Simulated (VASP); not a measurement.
# BaTiO3: structure and properties in VASP, part 2 of 5

Aim: relax BaTiO3 with AM05, compute its properties on that cell and hold them against experiment. The start is a cell from a database of measured crystal structures.

VASP 6.6.1, plane waves and PAW; the level of theory is named at each step.

So far, gap on the k-mesh (eV): step 2 (full relaxation (AM05)) 1.77. The relaxed cell has a = 3.967, c = 4.107 Å (conventional setting).

The database entry behind the starting cell differs from later determinations by our own check (c/a about 0.6 % short), so it need not match the best structure at ambient conditions.

## Step 3: Density, ELF and potential (AM05)

Level of this step: AM05; plane waves and PAW (Ba_sv, Ti_sv, O) (VASP).

A single point on the relaxed cell gives a clean self-consistent state, with density, ELF and potential written out.

INCAR

```
SYSTEM = BaTiO3
PREC = Accurate
ENCUT = 520
EDIFF = 1E-06
NELM = 100
ISMEAR = 0
SIGMA = 0.05
LREAL = .FALSE.
ALGO = Normal
GGA = AM
NBANDS = 26
LASPH = .TRUE.
LORBIT = 11
LWAVE = .FALSE.
LCHARG = .TRUE.
ISIF = 2
LELF = .TRUE.
LVHAR = .TRUE.
```

POSCAR

```
BaTiO3
1.0
    3.9673506692      0.0000000000      0.0000000000
    0.0000000000      3.9673506692      0.0000000000
    0.0000000000      0.0000000000      4.1069955824
Ba Ti O
1 1 3
Direct
    0.0000000000      0.0000000000      0.9958211917
    0.5000000000      0.5000000000      0.4776847135
    0.5000000000      0.5000000000      0.0338863595
    0.5000000000      0.0000000000      0.5178038677
    0.0000000000      0.5000000000      0.5178038677
```

KPOINTS

```
Automatic mesh
0
Gamma
6 6 6
0 0 0
```

Potentials, in the order of the species: Ba_sv, Ti_sv and O (PBE family, release 64).

On the command line:

```sh
$ mpirun -np 4 vasp_std
```

The log of the run:

```text
[banner, memory and clock lines left out]
running    4 mpi-ranks, on    1 nodes
 distrk:  each k-point on    4 cores,    1 groups
 distr:  one band on    1 cores,    4 groups

 POSCAR found type information on POSCAR BaTiO
 POSCAR found :  3 types and       5 ions
 [... a notice as in an earlier step ...]

 LDA part: xc-table for (Slater+PW92), standard interpolation
|                                                                             |
|           W    W    AA    RRRRR   N    N  II  N    N   GGGG   !!!           |
|           W    W   A  A   R    R  NN   N  II  NN   N  G    G  !!!           |
|           W    W  A    A  R    R  N N  N  II  N N  N  G       !!!           |
|           W WW W  AAAAAA  RRRRR   N  N N  II  N  N N  G  GGG   !            |
|           WW  WW  A    A  R   R   N   NN  II  N   NN  G    G                |
|           W    W  A    A  R    R  N    N  II  N    N   GGGG   !!!           |
|                                                                             |
|     The number of bands has been changed from the values supplied in        |
|     The orbitals not found in the WAVECAR file will be initialized with     |
|     random numbers, which is usually adequate. For correlated               |
|     calculations, however, you should redo the groundstate calculation.     |
|     I found NBANDS = 26. Now, NBANDS = 28.                                  |
|                                                                             |

 POSCAR, INCAR and KPOINTS ok, starting setup
 FFT: planning ... GRIDC
 FFT: planning ... GRID_SOFT
 FFT: planning ... GRID
 WAVECAR not read
 entering main loop
       N       E                     dE             d eps       ncg     rms          rms(c)
DAV:   1     0.431828121709E+03    0.43183E+03   -0.20770E+04  2240   0.155E+03
DAV:   2    -0.373968208258E+01   -0.43557E+03   -0.41298E+03  2576   0.425E+02
DAV:   3    -0.484586898709E+02   -0.44719E+02   -0.44226E+02  3140   0.134E+02
DAV:   4    -0.506237765849E+02   -0.21651E+01   -0.21605E+01  3324   0.250E+01
DAV:   5    -0.506851905655E+02   -0.61414E-01   -0.61402E-01  3044   0.343E+00    0.233E+01
DAV:   6    -0.410212870434E+02    0.96639E+01   -0.51500E+01  3300   0.662E+01    0.991E+00
DAV:   7    -0.409625491096E+02    0.58738E-01   -0.97427E+00  3040   0.229E+01    0.711E+00
DAV:   8    -0.407852125264E+02    0.17734E+00   -0.73836E-01  2744   0.830E+00    0.298E+00
DAV:   9    -0.408179162800E+02   -0.32704E-01   -0.23957E-01  3128   0.359E+00    0.134E+00
DAV:  10    -0.407991753992E+02    0.18741E-01   -0.10373E-01  2636   0.338E+00    0.384E-01
DAV:  11    -0.407983482708E+02    0.82713E-03   -0.68513E-03  3084   0.590E-01    0.125E-01
DAV:  12    -0.407980360679E+02    0.31220E-03   -0.11111E-03  2672   0.292E-01    0.418E-02
DAV:  13    -0.407980332835E+02    0.27844E-05   -0.17955E-04  2932   0.124E-01    0.183E-02
DAV:  14    -0.407980363283E+02   -0.30447E-05   -0.52311E-05  3080   0.523E-02    0.822E-03
DAV:  15    -0.407980375160E+02   -0.11877E-05   -0.12856E-05  3104   0.312E-02    0.992E-03
DAV:  16    -0.407980367481E+02    0.76784E-06   -0.49948E-06  2264   0.224E-02
   1 F= -.40798037E+02 E0= -.40798037E+02  d E =-.270266E-29
```

The job ended after 40 s (4 MPI ranks of Intel Xeon Platinum 8259CL at 2.50GHz (Skylake/Cascade Lake), shared host; peak memory 0.59 GiB; 2.4 min of CPU time).

From OUTCAR (step 3):

```text
  LATTYP: Found a simple tetragonal cell.
 ALAT       =     3.9673506692
 C/A-ratio  =     1.0351985304

The static configuration has the point symmetry C_4v.

 Found     40 irreducible k-points:

   k-points           NKPTS =     40   k-points in BZ     NKDIM =     40   number of bands    NBANDS=     28

   dimension x,y,z NGX =    30 NGY =   30 NGZ =   32
   dimension x,y,z NGXF=    60 NGYF=   60 NGZF=   64

   ENCUT  =  520.0 eV  38.22 Ry    6.18 a.u.   7.38  7.38  7.64*2*pi/ulx,y,z

   NELECT =      40.0000    total number of electrons

 E-fermi :   4.2249

 k-point     1 :       0.0000    0.0000    0.0000
  band No.  band energies     occupation
    ...
     16       2.2501      2.00000
     17       2.5415      2.00000
     18       3.1449      2.00000
     19       3.3463      2.00000
     20       3.3463      2.00000
     21       5.6066      0.00000
     22       6.1161      0.00000
     23       6.1161      0.00000
     24       7.9760      0.00000
     25       8.1281      0.00000
    ...

 k-point     2 :       0.1667    0.0000    0.0000
  band No.  band energies     occupation
    ...
     16       2.0540      2.00000
     17       2.4011      2.00000
     18       2.7874      2.00000
     19       3.0539      2.00000
     20       3.1852      2.00000
     21       6.0728      0.00000
     22       6.2020      0.00000
     23       6.2882      0.00000
     24       8.0874      0.00000
     25       8.6667      0.00000
    ...

  Total       -0.0007507     -0.0007507      0.0365731      0.0000000      0.0000000      0.0000000
  in kB       -0.0186060     -0.0186060      0.9064567      0.0000000      0.0000000      0.0000000
  external PRESSURE =       0.2897482 kB  Pullay stress =       0.0000000 kB

  energy-cutoff  :      520.00
  volume of cell :       64.64
      direct lattice vectors                 reciprocal lattice vectors
     3.967350669  0.000000000  0.000000000     0.252057376  0.000000000  0.000000000
     0.000000000  3.967350669  0.000000000     0.000000000  0.252057376  0.000000000
     0.000000000  0.000000000  4.106995582     0.000000000  0.000000000  0.243486992

 POSITION                                       TOTAL-FORCE (eV/Angst)
 -----------------------------------------------------------------------------------
      0.00000      0.00000      4.08983         0.000000     -0.000000      0.001428
      1.98368      1.98368      1.96185        -0.000000      0.000000      0.004795
      1.98368      1.98368      0.13917        -0.000000     -0.000000     -0.002309
      1.98368      0.00000      2.12662        -0.000000     -0.000000     -0.001957
      0.00000      1.98368      2.12662        -0.000000     -0.000000     -0.001957
 -----------------------------------------------------------------------------------
    total drift:                                0.000000      0.000000     -0.000449

  FREE ENERGIE OF THE ION-ELECTRON SYSTEM (eV)
  ---------------------------------------------------
  free  energy   TOTEN  =       -40.7980367481 eV

  energy  without entropy=      -40.7980367481  energy(sigma->0) =      -40.79803675

 total charge
# of ion       s       p       d       tot
------------------------------------------
    1        2.002   5.639   0.330   7.971
    2        2.223   6.281   1.788  10.292
    3        1.566   3.452   0.000   5.018
    4        1.560   3.455   0.000   5.015
    5        1.560   3.455   0.000   5.015
--------------------------------------------------
tot          8.911  22.283   2.118  33.312

[... 2 parts as in an earlier step ...]

[... 6 further parts left out ...]
```

This step gave:

```yaml
scf_cycles: 16
bands: 28
fermi_energy: 4.225 eV
pressure: 0.02897 GPa
```

Valence electrons inside each PAW sphere by angular momentum. Sphere charges, by row:

```
atom  s (e)  p (e)  d (e)  tot (e)
 Ba1  2.002  5.639   0.33    7.971
 Ti2  2.223  6.281  1.788    10.29
  O3  1.566  3.452      0    5.018
  O4   1.56  3.455      0    5.015
  O5   1.56  3.455      0    5.015
```

Valence density in the ac plane at fractional y = 0.500, with atoms of Ti and O within 0.2 Å of it. It is the smooth field of the valence electrons, not physical close to the nuclei.

Ten even steps from '_' (0 e/Å³) to '@' (13 e/Å³), each cell a mean:
```
__________..::--::__________
______________..____________
____________________________
____________________________
....________....__________..
==--..____..--==--..____..--
++==..____--##@@**::____::==
==::..____--##@@**::____..--
..________..--==::..______..
____________....____________
____________________________
____________..::..__________
__________..==++--..________
__________::==++==..________
```
Columns run along a (4.0 Å), rows up along c (4.1 Å). Atoms in or near the plane, at fractional coordinates: Ti at (0.50, 0.48), O at (0.50, 0.03), O at (0.00, 0.52).

ELF in the ac plane at fractional y = 0.500, with atoms of Ti and O within 0.2 Å of it. It is the smooth field of the valence electrons, not physical close to the nuclei.

Ten even steps from '_' (0.01) to '@' (0.97), each cell a mean:
```
______--**%%%%##%%%%++::____
______..==##%%%%%%**--______
----..__..--====--::..__::--
##**==..____......____::++**
%%%%##--....--==--....++%%%%
**##%%==..==##%%**--..++%%##
==**%%==::**@@@@@@==::++%%**
**####--::**@@@@@@++::++%%##
%%%%**::..--**##++::..--##%%
##**--..__..::::::..__..==**
::::....::==++++++==::....::
______::++##%%##%%##++..____
______==##%%**++##%%**--____
____..==##%%**==**%%##--____
```
Columns run along a (4.0 Å), rows up along c (4.1 Å). Atoms in or near the plane, at fractional coordinates: Ti at (0.50, 0.48), O at (0.50, 0.03), O at (0.00, 0.52).

Electrostatic potential energy in the ac plane at fractional y = 0.500, with atoms of Ti and O within 0.2 Å of it. With pseudopotentials it is smooth inside the atoms' cores, unlike the true potential.

Ten even steps from '0' (-59 eV) to '9' (4 eV), each cell a mean:
```
99999732489999
99999987899999
99999999999999
99999888899999
57998643478986
12787310147862
11685100026841
13785100026862
78997310147998
99998644578999
99999887899999
99999854699999
99999511179999
99999411169999
```
Columns run along a (4.0 Å; values clipped at the 3rd and 97th percentile), rows up along c (4.1 Å). Atoms in or near the plane, at fractional coordinates: Ti at (0.50, 0.48), O at (0.50, 0.03), O at (0.00, 0.52).

In this run the pressure is 0.03 GPa, small enough to go on.

## Step 4: Bands along the symmetry lines (AM05)

The mesh alone shows little of the dispersion and can miss band extrema, so KPOINTS_OPT adds a path through the symmetry points after the self-consistent cycle.

INCAR

```
SYSTEM = BaTiO3
PREC = Accurate
ENCUT = 520
EDIFF = 1E-06
NELM = 100
ISMEAR = 0
SIGMA = 0.05
LREAL = .FALSE.
ALGO = Normal
GGA = AM
NBANDS = 35
LASPH = .TRUE.
LORBIT = 11
LWAVE = .FALSE.
LCHARG = .FALSE.
KPAR = 4
```

POSCAR is that of step 3.

KPOINTS is that of step 3.

KPOINTS_OPT

```
Line mode
16
Line-mode
Reciprocal
  0.00000000   0.00000000   0.00000000 GAMMA
  0.00000000   0.50000000   0.00000000 X

  0.00000000   0.50000000   0.00000000 X
  0.50000000   0.50000000   0.00000000 M

  0.50000000   0.50000000   0.00000000 M
  0.00000000   0.00000000   0.00000000 GAMMA

  0.00000000   0.00000000   0.00000000 GAMMA
  0.00000000   0.00000000   0.50000000 Z

  0.00000000   0.00000000   0.50000000 Z
  0.00000000   0.50000000   0.50000000 R

  0.00000000   0.50000000   0.50000000 R
  0.50000000   0.50000000   0.50000000 A

  0.50000000   0.50000000   0.50000000 A
  0.00000000   0.00000000   0.50000000 Z

  0.00000000   0.50000000   0.00000000 X
  0.00000000   0.50000000   0.50000000 R

  0.50000000   0.50000000   0.00000000 M
  0.50000000   0.50000000   0.50000000 A
```

On the command line:

```sh
$ mpirun -np 4 vasp_std
```

The log of the run:

```text
[banner, memory and clock lines left out]
running    4 mpi-ranks, on    1 nodes
 distrk:  each k-point on    1 cores,    4 groups
 distr:  one band on    1 cores,    1 groups

 POSCAR found type information on POSCAR BaTiO
 POSCAR found :  3 types and       5 ions
 [... a notice as in an earlier step ...]

 LDA part: xc-table for (Slater+PW92), standard interpolation
 POSCAR, INCAR and KPOINTS ok, starting setup
 FFT: planning ... GRIDC
 FFT: planning ... GRID_SOFT
 FFT: planning ... GRID
 WAVECAR not read
 entering main loop
       N       E                     dE             d eps       ncg     rms          rms(c)
DAV:   1     0.396343919290E+03    0.39634E+03   -0.20033E+04  2800   0.124E+03
DAV:   2    -0.908811001533E+01   -0.40543E+03   -0.37565E+03  3041   0.349E+02
DAV:   3    -0.489259587696E+02   -0.39838E+02   -0.39176E+02  3938   0.109E+02
DAV:   4    -0.506495176673E+02   -0.17236E+01   -0.17144E+01  3957   0.188E+01
DAV:   5    -0.506859460761E+02   -0.36428E-01   -0.36405E-01  3695   0.244E+00    0.233E+01
DAV:   6    -0.413639878528E+02    0.93220E+01   -0.27281E+01  3506   0.529E+01    0.100E+01
DAV:   7    -0.409623924268E+02    0.40160E+00   -0.60738E+00  3233   0.186E+01    0.728E+00
DAV:   8    -0.407908408010E+02    0.17155E+00   -0.72354E-01  3444   0.756E+00    0.263E+00
DAV:   9    -0.408533535325E+02   -0.62513E-01   -0.21067E-01  4007   0.300E+00    0.219E+00
DAV:  10    -0.408118974737E+02    0.41456E-01   -0.33672E-01  3057   0.528E+00    0.856E-01
DAV:  11    -0.407982341897E+02    0.13663E-01   -0.28359E-02  3297   0.154E+00    0.137E-01
DAV:  12    -0.407979963638E+02    0.23783E-03   -0.15579E-03  3629   0.297E-01    0.414E-02
DAV:  13    -0.407980403106E+02   -0.43947E-04   -0.17784E-04  3407   0.761E-02    0.246E-02
DAV:  14    -0.407980361782E+02    0.41324E-05   -0.48030E-05  4354   0.557E-02    0.113E-02
DAV:  15    -0.407980368662E+02   -0.68805E-06   -0.52100E-06  3073   0.156E-02
   1 F= -.40798037E+02 E0= -.40798037E+02  d E =-.103995E-22
 Start KPOINTS_OPT (optional k-point list driver)
k-point batch [1-40\144]
       N       E                     dE             ncg
DAV:   1     0.111878270663E+04   -0.35724E+05     2800
DAV:   2    -0.144472975017E+05   -0.15566E+05     3056
DAV:   3    -0.160498462572E+05   -0.16025E+04     3903
DAV:   4    -0.161239800102E+05   -0.74134E+02     4022
DAV:   5    -0.161255010775E+05   -0.15211E+01     3497
DAV:   6    -0.161255244936E+05   -0.23416E-01     3608
DAV:   7    -0.161255252002E+05   -0.70658E-03     3480
DAV:   8    -0.161255252266E+05   -0.26448E-04     2944
DAV:   9    -0.161255252277E+05   -0.10607E-05     2530
DAV:  10    -0.161255252278E+05   -0.80603E-07     2223
[...]
k-point batch [121-144\144]
       N       E                     dE             ncg
DAV:   1     0.171348466506E+05   -0.32998E+05     1680
DAV:   2     0.773517477738E+04   -0.93997E+04     1841
DAV:   3     0.674048303930E+04   -0.99469E+03     2576
DAV:   4     0.670096035495E+04   -0.39523E+02     2257
DAV:   5     0.670007557467E+04   -0.88478E+00     2284
DAV:   6     0.670006117831E+04   -0.14396E-01     2165
DAV:   7     0.670006081300E+04   -0.36530E-03     2229
DAV:   8     0.670006080020E+04   -0.12803E-04     1613
DAV:   9     0.670006079965E+04   -0.55459E-06     1529
```

It took 1.7 min on 4 MPI ranks; peak memory 1.1 GiB; 6.3 min of CPU time.

From OUTCAR (step 4):

```text
The static configuration has the point symmetry C_4v.

 Found     40 irreducible k-points:

   k-points           NKPTS =     40   k-points in BZ     NKDIM =     40   number of bands    NBANDS=     35

   NELECT =      40.0000    total number of electrons

 E-fermi :   4.1724

 k-point     1 :       0.0000    0.0000    0.0000
  band No.  band energies     occupation
    ...
     16       2.2507      2.00000
     17       2.5419      2.00000
     18       3.1454      2.00000
     19       3.3467      2.00000
     20       3.3467      2.00000
     21       5.6062      0.00000
     22       6.1159      0.00000
     23       6.1159      0.00000
     24       7.9756      0.00000
     25       8.1277      0.00000
    ...

 k-point     2 :       0.1667    0.0000    0.0000
  band No.  band energies     occupation
    ...
     16       2.0545      2.00000
     17       2.4015      2.00000
     18       2.7878      2.00000
     19       3.0543      2.00000
     20       3.1857      2.00000
     21       6.0725      0.00000
     22       6.2017      0.00000
     23       6.2879      0.00000
     24       8.0870      0.00000
     25       8.6664      0.00000
    ...

  Total       -0.0098251     -0.0098251      0.0275888      0.0000000      0.0000000      0.0000000
  in kB       -0.2435130     -0.2435130      0.6837823      0.0000000      0.0000000      0.0000000
  external PRESSURE =       0.0655854 kB  Pullay stress =       0.0000000 kB

 POSITION                                       TOTAL-FORCE (eV/Angst)
 -----------------------------------------------------------------------------------
      0.00000      0.00000      4.08983         0.000000     -0.000000      0.001454
      1.98368      1.98368      1.96185        -0.000000      0.000000      0.004001
      1.98368      1.98368      0.13917        -0.000000      0.000000     -0.001466
      1.98368      0.00000      2.12662        -0.000000     -0.000000     -0.001995
      0.00000      1.98368      2.12662        -0.000000     -0.000000     -0.001995
 -----------------------------------------------------------------------------------
    total drift:                                0.000000      0.000000     -0.000012

  FREE ENERGIE OF THE ION-ELECTRON SYSTEM (eV)
  ---------------------------------------------------
  free  energy   TOTEN  =       -40.7980368662 eV

  energy  without entropy=      -40.7980368662  energy(sigma->0) =      -40.79803687

 total charge
# of ion       s       p       d       tot
------------------------------------------
    1        2.002   5.639   0.330   7.971
    2        2.223   6.281   1.789  10.293
    3        1.566   3.452   0.000   5.018
    4        1.560   3.455   0.000   5.015
    5        1.560   3.455   0.000   5.015
--------------------------------------------------
tot          8.911  22.282   2.119  33.312

[... 7 parts as in an earlier step ...]

[... 5 further parts left out ...]
```

Numbers from this step:

* SCF cycles: 15
* bands: 35
* Fermi energy: 4.172 eV
* pressure: 0.006559 GPa
* least gap on mesh and path: 1.765 eV
* least direct gap on mesh and path: 2.259 eV

Electronic bands along the path, in eV, zero at the valence-band top; v1 is the highest filled band, c1 the lowest empty one:

```
          point     v4     v3     v2     v1    c1    c2    c3    c4
              Γ  -1.30  -0.70  -0.49  -0.49  1.77  2.27  2.27  4.13
0.53 of the way  -1.67  -1.41  -1.05  -0.89  2.32  2.84  2.86  4.24
              X  -1.98  -1.75  -1.38  -1.17  2.38  3.52  3.61  4.19
0.47 of the way  -1.87  -1.62  -1.18  -0.61  2.76  3.61  3.66  4.56
              M  -1.95  -1.11  -1.11  -0.07  3.64  3.64  4.00  4.44
0.47 of the way  -2.17  -1.23  -1.12  -0.53  2.73  3.03  3.21  4.64
              Γ  -1.30  -0.70  -0.49  -0.49  1.77  2.27  2.27  4.13
0.47 of the way  -1.67  -1.41  -0.60  -0.60  1.83  2.86  2.86  4.13
              Z  -2.07  -2.06  -0.74  -0.74  1.91  3.53  3.53  4.13
0.47 of the way  -1.62  -1.30  -1.17  -0.85  2.73  3.51  3.54  4.76
              R  -1.82  -1.09  -1.03  -0.41  3.54  3.56  3.86  4.95
0.47 of the way  -2.63  -0.82  -0.62  -0.37  3.71  3.81  3.99  6.08
              A  -2.58  -0.33  -0.33   0.00  4.13  4.13  4.20  6.21
0.53 of the way  -2.22  -0.96  -0.94  -0.82  3.19  3.59  3.64  5.86
              Z  -2.07  -2.06  -0.74  -0.74  1.91  3.53  3.53  4.13
      jump to X  -1.98  -1.75  -1.38  -1.17  2.38  3.52  3.61  4.19
0.47 of the way  -1.61  -1.60  -1.39  -0.86  2.91  3.54  3.65  4.77
              R  -1.82  -1.09  -1.03  -0.41  3.54  3.56  3.86  4.95
      jump to M  -1.95  -1.11  -1.11  -0.07  3.64  3.64  4.00  4.44
0.47 of the way  -2.75  -0.85  -0.85  -0.04  3.84  3.84  4.08  5.58
              A  -2.58  -0.33  -0.33   0.00  4.13  4.13  4.20  6.21
```

Of the projections kept (Ba, Ti, O), the largest for each band there; the rest of the weight can lie on other orbitals:

```
point      v4      v3      v2      v1       c1       c2       c3       c4
    Γ  O 0.98  O 0.85  O 0.90  O 0.90  Ti 0.97  Ti 0.83  Ti 0.83  Ti 0.94
    X  O 0.71  O 0.82  O 0.81  O 0.86  Ti 0.89  Ti 0.80  Ti 0.80  Ti 0.91
    M  O 0.84  O 0.88  O 0.88  O 0.98  Ti 0.82  Ti 0.82  Ti 0.87  Ti 0.89
    Γ  O 0.98  O 0.85  O 0.90  O 0.90  Ti 0.97  Ti 0.83  Ti 0.83  Ti 0.94
    Z  O 0.91  O 0.86  O 0.93  O 0.93  Ti 1.00  Ti 0.81  Ti 0.81  Ti 0.94
    R  O 0.85  O 0.88  O 0.89  O 0.97  Ti 0.83  Ti 0.82  Ti 0.86  Ti 0.87
```

The path finds the gap of the mesh within 0.02 eV, so the mesh comes close to both band edges.

[end of part 2 of 5]

[Lines on the potential files, build, host, timing and source positions are cut from VASP's logs without a mark.]

[Logs are printed without paths, hosts, clocks, repeated set-up lines and the standing remarks that a program may print on its own settings, such as how far it seeks lower states.]

[Hosts, paths, dates, database ids (printed as entryN), source tags and the programs' standing remarks are cut or masked in the printed files.]

[A measured line is paired with the nearest computed mode of its activity, which favours agreement.]

[In band tables of VASP the shares of atoms and orbitals are scaled to a sum of 1 inside the atoms' spheres.]
